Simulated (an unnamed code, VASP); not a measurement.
# W (W wire along [100], 2 atoms a period): VASP beside the unnamed code, part 2 of 2

One calculation is typed for both programs; each brings its own data sets. How far apart do they land? Of the first pair: The cell is taken from a series of runs on this material, whose earlier steps may have relaxed, scaled, displaced or heated it; both programs get it as it stands.

VASP 6.6.1 and the unnamed code.

So far: The starting structure; the unnamed code: single point, PBE, pair 1; VASP: single point, PBE, pair 1; Differences.

## 5. The unnamed code: relaxation, PBE

Level of this step: the unnamed code beside VASP: Kohn-Sham DFT, plane waves, PBE (unnamed code).

The two programs are compared at the cell with which this relaxation starts, whose forces are those of its first step.

The structure compared here is the start of the unnamed-code relaxation; VASP solves that cell, so the two are compared at the walk's first step.

input.yaml reads:

```yaml
crystal:
  lattice:
    - [8.385, 0.0, 0.0]
    - [0.0, 8.385, 0.0]
    - [0.0, 0.0, 26.8049862879]
  atoms:
    - { symbol: W, position: [0.426063455, 0.426063455, 0.0] }
    - { symbol: W, position: [0.573936545, 0.573936545, 0.055555556] }
    - { symbol: W, position: [0.426063455, 0.426063455, 0.111111111] }
    - { symbol: W, position: [0.573936545, 0.573936545, 0.166666667] }
    - { symbol: W, position: [0.426063455, 0.426063455, 0.222222222] }
    - { symbol: W, position: [0.573936545, 0.573936545, 0.277777778] }
    - { symbol: W, position: [0.426063455, 0.426063455, 0.333333333] }
    - { symbol: W, position: [0.573936545, 0.573936545, 0.5] }
    - { symbol: W, position: [0.426063455, 0.426063455, 0.555555556] }
    - { symbol: W, position: [0.573936545, 0.573936545, 0.611111111] }
    - { symbol: W, position: [0.426063455, 0.426063455, 0.666666667] }
    - { symbol: W, position: [0.573936545, 0.573936545, 0.722222222] }
    - { symbol: W, position: [0.426063455, 0.426063455, 0.777777778] }
    - { symbol: W, position: [0.573936545, 0.573936545, 0.833333333] }
    - { symbol: W, position: [0.426063455, 0.426063455, 0.888888889] }
    - { symbol: W, position: [0.573936545, 0.573936545, 0.944444444] }
kpoints:
  mp_grid: { grid: [1, 1, 1] }
scf:
  occupations: { method: fermi_dirac, width: 0.1 }
hamiltonian:
  xc: pbe
relax:
  constraints: [{ sites: [0, 1, 2, 3, 4, 5, 10, 11, 12, 13, 14, 15] }]
  f_tol: 0.06
  max_steps: 35
basis:
  ecutwfc: "350 eV"
```

On the command line:

```
dft run input.yaml --threads 4 --pin off --max-ram 16384MiB --backend cpu --events-out ev --progress --plain --runs-dir out
```

Numbers of over 12 decimals in the logs are rounded to 6 here.

What it wrote:

```text
[...]
Warning: crystal.symmetry: narrowed to the stabiliser of the relax constraints — unitary ops 4 → 2; lowered at sites 4, 5, 8, 9 (the operations that carried what is held of a site onto what its image site leaves free; the constrained walk keeps no symmetry that its constraints do not admit)
[...]
Crystal: 16 atoms, lattice volume = 1884.611 Å³
[...]
- { symbol: W, position: [0.426063455, 0.426063455, 0.222222] }
    - { symbol: W, position: [0.573936545, 0.573936545, 0.277778] }
    - { symbol: W, position: [0.420366, 0.420366, 0.320855] }
    - { symbol: W, position: [0.538099, 0.538099, 0.528632] }
[...]
- { symbol: W, position: [0.426063455, 0.426063455, 0.777778] }
    - { symbol: W, position: [0.573936545, 0.573936545, 0.833333] }
    - { symbol: W, position: [0.426063455, 0.426063455, 0.888889] }
    - { symbol: W, position: [0.573936545, 0.573936545, 0.944444] }
[key lines of the parts left out:]
SCF converged after 10 iterations
Free energy (F): -166093.038209 eV
Fermi energy:    -0.161527 eV
```

Wall time 37 s (4 threads of Arm Neoverse V1, shared host); peak memory 1.1 GiB.

## 6. VASP: single point, PBE, start cell, pair 2

The same cell, functional, mesh and smearing now go to VASP, with its own data sets.

INCAR reads:

```
SYSTEM = W
PREC = Accurate
ENCUT = 520
EDIFF = 1E-06
NELM = 120
ISMEAR = -1
SIGMA = 0.1
LREAL = .FALSE.
ALGO = Normal
GGA = PE
NBANDS = 64
LASPH = .TRUE.
LORBIT = 11
LWAVE = .FALSE.
LCHARG = .FALSE.
ISIF = 2
GGA_COMPAT = .FALSE.
EFERMI = MIDGAP
```

POSCAR reads:

```
W
1.0
    8.3850000000      0.0000000000      0.0000000000
    0.0000000000      8.3850000000      0.0000000000
    0.0000000000      0.0000000000     26.8049862879
W
16
Direct
    0.4260634466      0.4260634466      0.0000000000
    0.5739365534      0.5739365534      0.0555555592
    0.4260634466      0.4260634466      0.1111111183
    0.5739365534      0.5739365534      0.1666666774
    0.4260634466      0.4260634466      0.2222222365
    0.5739365534      0.5739365534      0.2777777956
    0.4260634466      0.4260634466      0.3333333360
    0.5739365534      0.5739365534      0.5000000133
    0.4260634466      0.4260634466      0.5555555538
    0.5739365534      0.5739365534      0.6111111129
    0.4260634466      0.4260634466      0.6666666720
    0.5739365534      0.5739365534      0.7222222311
    0.4260634466      0.4260634466      0.7777777902
    0.5739365534      0.5739365534      0.8333333493
    0.4260634466      0.4260634466      0.8888888951
    0.5739365534      0.5739365534      0.9444444542
```

KPOINTS reads:

```
Automatic mesh
0
Gamma
1 1 1
0 0 0
```

The projector-augmented-wave data sets are W (PBE family, release 64).

On the command line:

```
mpirun -np 4 vasp_gam
```

What it wrote:

```text
[banner, memory and clock lines left out]
running    4 mpi-ranks, on    1 nodes
[...]
LDA part: xc-table for (Slater+PW92), standard interpolation
 POSCAR, INCAR and KPOINTS ok, starting setup
[...]
entering main loop
       N       E                     dE             d eps       ncg     rms          rms(c)
DAV:   1     0.554514329940E+03    0.55451E+03   -0.29638E+04   128   0.109E+03
DAV:   2     0.676746740398E+01   -0.54775E+03   -0.51040E+03   208   0.167E+02
DAV:   3    -0.146820817232E+03   -0.15359E+03   -0.14640E+03   192   0.849E+01
DAV:   4    -0.161598562115E+03   -0.14778E+02   -0.14393E+02   200   0.288E+01
[...]
DAV:  27    -0.144013539328E+03   -0.20882E-05   -0.11467E-06   112   0.367E-03    0.266E-03
DAV:  28    -0.144013540430E+03   -0.11017E-05   -0.67399E-07   104   0.232E-03    0.223E-03
DAV:  29    -0.144013541027E+03   -0.59729E-06   -0.45110E-07    88   0.171E-03
   1 F= -.14401354E+03 E0= -.14366273E+03  d E =-.701614E+00
```

OUTCAR, selected parts (step 6):

```text
  Total      -11.6369118    -11.6369118    -23.9613784    -11.0201964      5.6396915      5.6396926
  in kB       -9.8929679     -9.8929679    -20.3704516     -9.3686754      4.7945098      4.7945107
  external PRESSURE =     -13.3854625 kB  Pullay stress =       0.0000000 kB

 POSITION                                       TOTAL-FORCE (eV/Angst)
 -----------------------------------------------------------------------------------
      3.57254      3.57254      0.00000         0.908365      0.908365      0.040252
      4.81246      4.81246      1.48917        -0.868908     -0.868908     -0.051440
      3.57254      3.57254      2.97833         0.844850      0.844850      0.272768
      4.81246      4.81246      4.46750        -0.808983     -0.808983     -0.131220
      3.57254      3.57254      5.95666         0.339057      0.339057      0.375869
      4.81246      4.81246      7.44583        -1.903736     -1.903736      2.354872
      3.57254      3.57254      8.93500         1.980440      1.980440     -3.092551
      4.81246      4.81246     13.40249        -1.980440     -1.980440      3.092551
      3.57254      3.57254     14.89166         1.903736      1.903736     -2.354872
      4.81246      4.81246     16.38083        -0.339057     -0.339057     -0.375869
      3.57254      3.57254     17.86999         0.808983      0.808983      0.131220
      4.81246      4.81246     19.35916        -0.844850     -0.844850     -0.272768
      3.57254      3.57254     20.84832         0.868908      0.868908      0.051440
      4.81246      4.81246     22.33749        -0.908365     -0.908365     -0.040252
      3.57254      3.57254     23.82665         0.926946      0.926946      0.056003
      4.81246      4.81246     25.31582        -0.926946     -0.926946     -0.056003
 -----------------------------------------------------------------------------------
    total drift:                               -0.000001     -0.000001     -0.000001

  FREE ENERGIE OF THE ION-ELECTRON SYSTEM (eV)
  ---------------------------------------------------
  free  energy   TOTEN  =      -144.0135410273 eV

  energy  without entropy=     -143.3119273385  energy(sigma->0) =     -143.66273418

[... 1 part as in an earlier step ...]

[... 2 further parts left out ...]
[key lines of the parts left out:]
E-fermi :  -2.1933
```

## 7. Comparison

What differs besides the data sets and the points named for the pairs above, as far as they apply: the data sets hold 224 valence electrons in the unnamed code (on its default PAW (the set named soft_2) files) and 96 in VASP. Total energies have different zeros and are not compared.

Forces on 8 of the 16 atoms, those with the largest forces and the largest differences (eV/Å; atoms numbered as in POSCAR):

| atom | unnamed code x, y, z | VASP x, y, z |
| --- | --- | --- |
| W6 | -0.958, -0.958, 2.345 | -1.904, -1.904, 2.355 |
| W7 | 1.501, 1.501, -2.511 | 1.980, 1.980, -3.093 |
| W8 | -1.501, -1.501, 2.511 | -1.980, -1.980, 3.093 |
| W9 | 0.958, 0.958, -2.345 | 1.904, 1.904, -2.355 |
| W10 | 0.592, 0.592, -0.373 | -0.339, -0.339, -0.376 |
| W14 | 0.002, 0.002, -0.038 | -0.908, -0.908, -0.040 |
| W15 | 0.018, 0.018, 0.054 | 0.927, 0.927, 0.056 |
| W16 | -0.018, -0.018, -0.054 | -0.927, -0.927, -0.056 |

The forces differ by 726 meV/Å r.m.s., which is 57.5 % of the r.m.s. force of 1.263 eV/Å (both taken over all components).

## 8. Further runs

Further runs change the set-up of one program: the unnamed code's method, potentials or start, or VASP's data sets, cutoff or form of LDA. The table gives that difference for each run.

```csv
run,r.m.s. force difference (meV/Å)
as above,726
VASP with the data sets W_sv and a cutoff of 400 eV,193
```

## 9. The unnamed code: relaxation, PBE

This run makes the geometry at which the two programs are then compared.

The structure compared here is the end of the unnamed-code relaxation.

This is the run of step 5 again, met here at its other cell.

## 10. VASP: single point, PBE, relaxed atoms in a fixed cell, pair 3

The same cell, functional, mesh and smearing now go to VASP, with its own data sets.

INCAR is that of step 6.

POSCAR reads:

```
W
1.0
    8.3850000000      0.0000000000      0.0000000000
    0.0000000000      8.3850000000      0.0000000000
    0.0000000000      0.0000000000     26.8049862879
W
16
Direct
    0.4260634550      0.4260634550      0.0000000002
    0.5739365450      0.5739365450      0.0555555557
    0.4260634550      0.4260634550      0.1111111112
    0.5739365450      0.5739365450      0.1666666667
    0.4260634550      0.4260634550      0.2222222222
    0.5739365450      0.5739365450      0.2777777777
    0.4203656524      0.4203656524      0.3208550145
    0.5380988106      0.5380988106      0.5286316021
    0.3819945688      0.3819945688      0.5729971055
    0.5864431534      0.5864431534      0.6127560038
    0.4260634550      0.4260634550      0.6666666667
    0.5739365450      0.5739365450      0.7222222222
    0.4260634550      0.4260634550      0.7777777777
    0.5739365450      0.5739365450      0.8333333332
    0.4260634550      0.4260634550      0.8888888892
    0.5739365450      0.5739365450      0.9444444442
```

KPOINTS is that of step 6.

On the command line:

```
mpirun -np 4 vasp_gam
```

What it wrote:

```text
[... set-up lines as in an earlier step ...]
 entering main loop
       N       E                     dE             d eps       ncg     rms          rms(c)
DAV:   1     0.566762248744E+03    0.56676E+03   -0.29703E+04   128   0.109E+03
DAV:   2     0.486188740775E+01   -0.56190E+03   -0.52339E+03   208   0.169E+02
DAV:   3    -0.149041994839E+03   -0.15390E+03   -0.14754E+03   184   0.858E+01
DAV:   4    -0.162868955778E+03   -0.13827E+02   -0.13266E+02   200   0.283E+01
[...]
DAV:  27    -0.145744683447E+03   -0.11682E-04   -0.45884E-06   120   0.691E-03    0.299E-03
DAV:  28    -0.145744686424E+03   -0.29761E-05   -0.25391E-06   120   0.385E-03    0.242E-03
DAV:  29    -0.145744687183E+03   -0.75933E-06   -0.17140E-06    96   0.275E-03
   1 F= -.14574469E+03 E0= -.14547628E+03  d E =-.536809E+00
```

From OUTCAR (step 10):

```text
  Total       -7.9132134     -7.9132134    -11.9739100     -7.8163272      3.6456729      3.6456700
  in kB       -6.7273146     -6.7273146    -10.1794625     -6.6449481      3.0993210      3.0993185
  external PRESSURE =      -7.8780306 kB  Pullay stress =       0.0000000 kB

 POSITION                                       TOTAL-FORCE (eV/Angst)
 -----------------------------------------------------------------------------------
      3.57254      3.57254      0.00000         0.939065      0.939065      0.110034
      4.81246      4.81246      1.48917        -0.843774     -0.843774     -0.033660
      3.57254      3.57254      2.97833         0.746500      0.746500      0.341624
      4.81246      4.81246      4.46750        -0.506691     -0.506691     -0.359343
      3.57254      3.57254      5.95666        -0.603672     -0.603672     -1.168709
      4.81246      4.81246      7.44583        -0.451631     -0.451631      1.792175
      3.52477      3.52477      8.60051         1.175342      1.175342     -1.117911
      4.51196      4.51196     14.16996        -0.804761     -0.804761      1.523651
      3.20302      3.20302     15.35918         1.016432      1.016432     -0.637004
      4.91733      4.91733     16.42492        -0.487656     -0.487656     -0.421012
      3.57254      3.57254     17.86999         0.486934      0.486934     -0.291031
      4.81246      4.81246     19.35916        -0.795248     -0.795248      0.450696
      3.57254      3.57254     20.84832         0.932592      0.932592     -0.297169
      4.81246      4.81246     22.33749        -0.890624     -0.890624      0.092824
      3.57254      3.57254     23.82665         1.035745      1.035745     -0.023703
      4.81246      4.81246     25.31582        -0.948554     -0.948554      0.038537
 -----------------------------------------------------------------------------------
    total drift:                               -0.000270     -0.000270      0.000247

  FREE ENERGIE OF THE ION-ELECTRON SYSTEM (eV)
  ---------------------------------------------------
  free  energy   TOTEN  =      -145.7446871829 eV

  energy  without entropy=     -145.2078777678  energy(sigma->0) =     -145.47628248

[... 2 parts as in an earlier step ...]

[... 1 further part left out ...]
[key lines of the parts left out:]
E-fermi :  -2.1608
```

## 11. Side by side

What differs besides the data sets and the points named for the pairs above, as far as they apply: the data sets hold 224 valence electrons in the unnamed code (on its default PAW (the set named soft_2) files) and 96 in VASP. Total energies have different zeros and are not compared.

Forces on 7 of the 16 atoms, those with the largest forces and the largest differences (eV/Å; atoms numbered as in POSCAR):

| atom | unnamed code x, y, z | VASP x, y, z |
| --- | --- | --- |
| W5 | -1.510, -1.510, -1.221 | -0.604, -0.604, -1.169 |
| W6 | 1.167, 1.167, 1.269 | -0.452, -0.452, 1.792 |
| W7 | 0.002, 0.002, 0.008 | 1.175, 1.175, -1.118 |
| W8 | -0.003, -0.003, 0.008 | -0.805, -0.805, 1.524 |
| W9 | 0.008, 0.008, 0.008 | 1.016, 1.016, -0.637 |
| W13 | 0.029, 0.029, -0.301 | 0.933, 0.933, -0.297 |
| W15 | 0.127, 0.127, -0.019 | 1.036, 1.036, -0.024 |

The forces differ by 839 meV/Å r.m.s., which is 104.5 % of the r.m.s. force of 0.803 eV/Å (both taken over all components).

## 12. Outcome

| Property | Result |
| --- | --- |
| difference in gap on the k mesh (single point, PBE, pair 1) | 0.0018 eV |
| r.m.s. force difference (single point, PBE, start cell, pair 2) | 57 % of the r.m.s. force |
| r.m.s. force difference (single point, PBE, relaxed atoms in a fixed cell, pair 3) | 105 % of the r.m.s. force |

In words: The r.m.s. force difference is 105 % of the r.m.s. force (single point, PBE, relaxed atoms in a fixed cell, pair 3), beyond the 3 % picked in this series as the mark of a large difference. The data sets hold unlike numbers of valence electrons (224 in the unnamed code and 96 in VASP), so part of the differences may come from the potentials. Single point, PBE, start cell, pair 2, VASP with the data sets W_sv and a cutoff of 400 eV: r.m.s. force difference goes from 726 to 193 meV/Å. What causes the difference of the single point, PBE, relaxed atoms in a fixed cell, pair 3 pair stays open here; the unnamed code's own log doubts the convergence of this run. Pairs 1 and 3 hold one cell, so they aren't independent. How closely two codes agree says nothing of how well the functional describes the real material.

[Lines on the potential files, build, host, timing and source positions are cut from VASP's logs without a mark.]

[Logs are printed without paths, hosts, clocks, repeated set-up lines and the standing remarks that a program may print on its own settings, such as how far it seeks lower states.]

[Hosts, paths, dates, database ids (printed as entryN), source tags and the programs' standing remarks are cut or masked in the printed files.]

[VASP runs that did not converge can be left out without a line of their own.]
